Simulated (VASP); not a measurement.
## Hypothetical monatomic fcc hydrogen (space group Fm-3m): computed properties

Method: r2SCAN meta-GGA, VASP's PBE PAW potentials (set 64) (plane waves; VASP).

* **space group**: Fm-3m (225)
* **cell**: a = b = c = 2.2581 Å, α = β = γ = 90.00°
* **volume per atom**: 2.88 Å³/atom
* **band gap (over mesh and band path)**: none (metal, semimetal or under 0.01 eV)
* **density**: 0.58 g/cm³
* **C11**: 169 GPa
* **C12**: 93.5 GPa
* **C44**: -34.6 GPa

```yaml
crystal:
  lattice:
    - [0.00000, 1.12905, 1.12905]
    - [1.12905, 0.00000, 1.12905]
    - [1.12905, 1.12905, 0.00000]
  atoms:
    - { symbol: H, position: [0.00000, 0.00000, 0.00000] }
```

Finite-difference elastic constants of metals are sensitive to mesh and smearing; shear constants can be off by tens of GPa.

This isn't ordinary solid hydrogen, which consists of H₂ molecules and is an insulator. The starting cell, from an H entry (Fm-3m) of the Crystallography Open Database, has a single H atom on each fcc site. Relaxing it changed the volume by -91 % and gave a dense atomic metal. The negative C44 means that this lattice is computed to be unstable against shear. Symmetry was kept, so distortions that lower it aren't found.
